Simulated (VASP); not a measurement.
Output of a VASP run:

File OUTCAR:
```
 ion  position               nearest neighbor table
   1  0.250  0.250  0.250-   3 2.60   3 2.60   3 2.60   3 2.60
   2  0.750  0.750  0.750-   3 2.60   3 2.60   3 2.60   3 2.60
   3  0.000  0.000  0.000-   2 2.60   2 2.60   2 2.60   1 2.60   2 2.60   1 2.60   1 2.60   1 2.60
  LATTYP: Found a face centered cubic cell.
 ALAT       =     6.0000000000
 Subroutine PRICEL returns:
 Original cell was already a primitive cell.
 Subroutine GETGRP returns: Found 48 space group operations
The static configuration has the point symmetry O_h .
The dynamic configuration has the point symmetry O_h .
 Subroutine INISYM returns: Found 48 space group operations
 Subroutine IBZKPT returns following result:
 Found     16 irreducible k-points:

 Following reciprocal coordinates:
            Coordinates               Weight
  0.000000  0.000000  0.000000      1.000000
  0.166667  0.000000  0.000000      8.000000
  0.333333  0.000000  0.000000      8.000000
  0.500000  0.000000  0.000000      4.000000
  0.166667  0.166667  0.000000      6.000000
  0.333333  0.166667  0.000000     24.000000
  0.500000  0.166667  0.000000     24.000000
 -0.333333  0.166667  0.000000     24.000000
 -0.166667  0.166667  0.000000     12.000000
  0.333333  0.333333  0.000000      6.000000
  0.500000  0.333333  0.000000     24.000000
 -0.333333  0.333333  0.000000     12.000000
  0.500000  0.500000  0.000000      3.000000
  0.500000  0.333333  0.166667     24.000000
 -0.333333  0.333333  0.166667     24.000000
 -0.333333  0.500000  0.166667     12.000000
   k-points           NKPTS =     16   k-points in BZ     NKDIM =     16   number of bands    NBANDS=     10
   number of dos      NEDOS =    301   number of ions     NIONS =      3
   total plane-waves  NPLWV =  32768
   dimension x,y,z NGX =    32 NGY =   32 NGZ =   32
   dimension x,y,z NGXF=    64 NGYF=   64 NGZF=   64
   ions per type =               2   1
   PREC   = accura    normal or accurate (medium, high low for compatibility)
   ISTART =      0    job   : 0-new  1-cont  2-samecut
   ICHARG =      2    charge: 1-file 2-atom 10-const
   ISPIN  =      1    spin polarized calculation?
   LNONCOLLINEAR =      F non collinear calculations
   LSORBIT =      F    spin-orbit coupling
   INIWAV =      1    electr: 0-lowe 1-rand  2-diag
   ENCUT  =  520.0 eV  38.22 Ry    6.18 a.u.   7.89  7.89  7.89*2*pi/ulx,y,z
   NELM   =    100;   NELMIN=  2; NELMDL= -5     # of ELM steps
   EDIFF  = 0.1E-05   stopping-criterion for ELM
   LREAL  =      F    real-space projection
   NLSPLINE    = F    spline interpolate recip. space projectors
   LMAXMIX     =    4 max onsite mixed and CHGCAR
   VOSKOWN=      0    Vosko Wilk Nusair interpolation
   EDIFFG = -.2E-01   stopping-criterion for IOM
   NSW    =     60    number of steps for IOM
   NBLOCK =      1;   KBLOCK =     60    inner block; outer block
   IBRION =      2    ionic relax: 0-MD 1-quasi-New 2-CG
   NFREE  =      1    steps in history (QN), initial steepest desc. (CG)
   ISIF   =      3    stress and relaxation
   ISYM   =      2    0-nonsym 1-usesym 2-fastsym
   TEIN   =    0.0    initial temperature
   TEBEG  =    0.0;   TEEND  =   0.0 temperature during run
   SMASS  =  -3.00    Nose mass-parameter (am)
   PSTRESS=    0.0 pullay stress
   NELECT =      12.0000    total number of electrons
   EFERMI =   0.00;   METHOD = LEGACY
   ISMEAR =     0;   SIGMA  =   0.05  broadening in eV -4-tet -1-fermi 0-gaus
   IALGO  =     38    algorithm
   LDIAG  =      T    sub-space diagonalisation (order eigenvalues)
   IMIX   =      4    mixing-type and parameters
     AMIX     =   0.40;   BMIX     =  1.00
     AMIX_MAG =   1.60;   BMIX_MAG =  1.00
     AMIN     =   0.10
   GGA     = 91    functional components
   VOSKOWN =     0    Vosko Wilk Nusair interpolation
   LHFCALC =     F    Hartree Fock is set to
   LHFONE  =     F    Hartree Fock one center treatment
   AEXX    =    0.0000 exact exchange contribution
   IVDW    =     0    specifies the selected vdW correction
   LEPSILON=     F    determine dielectric tensor
...
```

File OSZICAR:
```
       N       E                     dE             d eps       ncg     rms          rms(c)
DAV:   1     0.351428226589E+02    0.35143E+02   -0.57119E+03   320   0.117E+03
DAV:   2    -0.492360225554E+01   -0.40066E+02   -0.38501E+02   390   0.186E+02
DAV:   3    -0.112275027540E+02   -0.63039E+01   -0.62881E+01   558   0.544E+01
DAV:   4    -0.114058817326E+02   -0.17838E+00   -0.17827E+00   458   0.117E+01
DAV:   5    -0.114098841731E+02   -0.40024E-02   -0.40019E-02   494   0.151E+00    0.278E+00
DAV:   6    -0.112147073915E+02    0.19518E+00   -0.35224E-01   344   0.258E+00    0.173E+00
DAV:   7    -0.111965782416E+02    0.18129E-01   -0.16126E-01   444   0.194E+00    0.749E-01
DAV:   8    -0.112029437770E+02   -0.63655E-02   -0.20062E-02   390   0.985E-01    0.224E-01
DAV:   9    -0.112028780825E+02    0.65695E-04   -0.10378E-03   440   0.182E-01    0.118E-01
DAV:  10    -0.112031771219E+02   -0.29904E-03   -0.51421E-04   348   0.149E-01    0.447E-02
DAV:  11    -0.112031811601E+02   -0.40382E-05   -0.17409E-05   446   0.376E-02    0.199E-02
DAV:  12    -0.112031864874E+02   -0.53273E-05   -0.11951E-05   364   0.218E-02    0.700E-03
DAV:  13    -0.112031858800E+02    0.60738E-06   -0.80185E-07   260   0.750E-03
   1 F= -.11203186E+02 E0= -.11203186E+02  d E =-.112032E+02
       N       E                     dE             d eps       ncg     rms          rms(c)
DAV:   1    -0.112035935946E+02   -0.40711E-03   -0.54660E-03   332   0.533E-01    0.103E-01
DAV:   2    -0.112033670761E+02    0.22652E-03   -0.82563E-04   388   0.223E-01    0.561E-02
DAV:   3    -0.112033179716E+02    0.49104E-04   -0.17995E-04   334   0.780E-02    0.249E-02
DAV:   4    -0.112033149507E+02    0.30209E-05   -0.93324E-06   500   0.226E-02    0.885E-03
DAV:   5    -0.112033146216E+02    0.32907E-06   -0.17029E-06   292   0.116E-02
   2 F= -.11203315E+02 E0= -.11203315E+02  d E =-.128742E-03
```

### OUTCAR
```
------------------------ aborting loop because EDIFF is reached ----------------------------------------
  FORCE on cell =-STRESS in cart. coord.  units (eV):
  Direction    XX          YY          ZZ          XY          YZ          ZX
  --------------------------------------------------------------------------------------
  Total        0.0231153      0.0231153      0.0231153     -0.0000000      0.0000000     -0.0000000
  in kB        0.6837922      0.6837922      0.6837922     -0.0000000      0.0000000     -0.0000000
  external PRESSURE =       0.6837922 kB  Pullay stress =       0.0000000 kB
  volume of cell :       54.16
      direct lattice vectors                 reciprocal lattice vectors
     0.000000000  3.002977963  3.002977963    -0.166501388  0.166501388  0.166501388
     3.002977963  0.000000000  3.002977963     0.166501388 -0.166501388  0.166501388
     3.002977963  3.002977963  0.000000000     0.166501388  0.166501388 -0.166501388
 POSITION                                       TOTAL-FORCE (eV/Angst)
 -----------------------------------------------------------------------------------
      1.50149      1.50149      1.50149         0.000000      0.000000      0.000000
      4.50447      4.50447      4.50447        -0.000000     -0.000000     -0.000000
      3.00298      0.00000      3.00298         0.000000      0.000000      0.000000
 -----------------------------------------------------------------------------------
    total drift:                                0.000000     -0.000000      0.000000
  FREE ENERGIE OF THE ION-ELECTRON SYSTEM (eV)
  ---------------------------------------------------
  free  energy   TOTEN  =       -11.2033146216 eV

  energy  without entropy=      -11.2033146216  energy(sigma->0) =      -11.20331462

 reached required accuracy - stopping structural energy minimisation
```
(Selected blocks of OUTCAR.)

POSCAR:
```
Li2Se
1
    0.0000000000     3.0000000000     3.0000000000
    3.0000000000     0.0000000000     3.0000000000
    3.0000000000     3.0000000000     0.0000000000
Li Se
2 1
Direct
  0.2500000000   0.2500000000   0.2500000000
  0.7500000000   0.7500000000   0.7500000000
  0.0000000000   0.0000000000   0.0000000000
```

Question: Write an INCAR and KPOINTS that could have produced this output.

Answer: One answer among several that fit: the input of the run itself, PW91 GGA, plane waves, VASP's PBE PAW potentials (set 64).

### INCAR
```
# general
SYSTEM  = Li2Se
PREC    = Accurate
ENCUT   = 520
LREAL   = .FALSE.
LASPH   = .TRUE.

# electronic loop
EDIFF   = 1E-6
NELM    = 100
ALGO    = Normal
LMAXMIX = 4

# smearing
ISMEAR  = 0
SIGMA   = 0.05

# functional
GGA     = 91

# ions
IBRION  = 2
NSW     = 60
ISIF    = 3
EDIFFG  = -0.02

# output
LWAVE   = .FALSE.
LCHARG  = .FALSE.
```

**KPOINTS**
```
Automatic mesh
0
Gamma
6 6 6
0 0 0
```

POTCAR, in this order: Li_sv Se (PBE.64 set). Program: vasp_std.

The compound is Li2Se in the antifluorite structure. This run relaxes it. Symmetry was kept, so distortions that lower it aren't found. The start is the result of an earlier pass.
